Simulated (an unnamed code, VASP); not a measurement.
**One calculation of BiP, two programs**

```xyz
2
Lattice="3.8800 0.0000 0.0000 -1.9400 3.3602 0.0000 0.0000 0.0000 26.5105" Properties=species:S:1:pos:R:3 pbc="T T T"
Bi    0.0000    0.0000    8.7376
P     1.9400    1.1201    7.2624
```

Change from the starting cell: species swapped into a sheet of the SnP type.

Alike in both runs: functional PBE; k mesh 12 × 12 × 1; occupations gaussian, width 0.02 eV; no spin polarisation.

The unnamed code relaxed the structure, and its values are those at the end. VASP's run is a single point on that final structure, the one shown.

|  | VASP | unnamed code |
| --- | --- | --- |
| version | VASP 6.6.1 | unnamed code |
| potentials or method | VASP PAW PBE potentials, release 64 (Bi_d, P) | scalar-relativistic, plane waves, PAW |
| plane-wave cutoff (eV) | 520 | 420 |
| valence electrons in the cell | 20 | 20 |

```tsv
	VASP	unnamed code	unnamed code less VASP
gap on the k mesh at the Fermi level (eV)	1.45	1.45	+0.002
least direct gap on the mesh (eV)	1.45	1.45	+0.002
```

The functional is the same, so the differences come from potentials, cutoffs and numerics.

Caveats: spin-orbit coupling is left out, which as a rule narrows the gap of such compounds by several tenths of an eV.

Time and hardware:

- unnamed code: 51 s of wall time on 1 thread of an Arm Neoverse V2, started by `dft run input.yaml --threads 1 --pin off --max-ram 2048MiB --backend cpu --events-out ev --progress --plain --runs-dir out`.

Each time is that of a single run on a host shared with other jobs, which can slow it. The unnamed code's time covers its whole relaxation, of 5 steps. The unnamed code was a development build.
